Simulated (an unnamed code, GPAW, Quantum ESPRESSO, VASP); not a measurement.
# Fe3PdN (Pm-3m, 5 atoms in the cell) computed with different codes at matched settings

Self-consistent single point, at a second geometry (lattice scaled by 0.98). First geometry:

```yaml
crystal:
  lattice:
    - [3.85023, 0.00000, 0.00000]
    - [0.00000, 3.85023, 0.00000]
    - [0.00000, 0.00000, 3.85023]
  atoms:
    - { symbol: Fe, position: [0.50000, 0.00000, 0.50000] }
    - { symbol: Fe, position: [0.00000, 0.50000, 0.50000] }
    - { symbol: Fe, position: [0.50000, 0.50000, 0.00000] }
    - { symbol: Pd, position: [0.00000, 0.00000, 0.00000] }
    - { symbol: N, position: [0.50000, 0.50000, 0.50000] }
```
(The runs started spin-polarised, with starting moments not shown here, and ended ferromagnetic.)

Shared settings, as the unnamed code writes them: kpoints.mp_grid.grid = 6 6 6; scf.occupations.method = fermi_dirac; scf.occupations.width = 0.05 eV. Potentials and cutoffs stand in the table.

```csv
code,model,ΔF from the first geometry (meV/atom),size of the net moment (μB/atom),cutoff
VASP,"PBEsol, VASP's PBE PAW potentials (set 64)",–,1.56,400 eV
GPAW,"PBEsol, GPAW PAW datasets PBEsol (made by gpaw-setup)",2.5,1.56,950 eV
unnamed code,"PBEsol, PAW files made with PBE",-12.2,1.56,420 eV
Quantum ESPRESSO,"PBEsol, PseudoDojo standard norm-conserving (PBESOL) pseudopotentials",-8.4,1.60,90 Ry
```

A dash marks a value that a program does not give, or that is left out as unsure.

On the unnamed code's run: the magnetic order is the one reached from that start; others were not searched systematically.

The spread over the programs that give each value: ΔF from the first geometry within 14.7 meV/atom; size of the net moment within 0.04 μB/atom.

The starting cell comes from a database of computed structures (which also holds hypothetical and non-ambient phases and stackings), without a prior relaxation at this level. For this run, on top of that: lattice scaled by 0.98.

Left out of this page: Elk and FLEUR (not drawn, or without a comparable value).

Keys are those of the unnamed code.
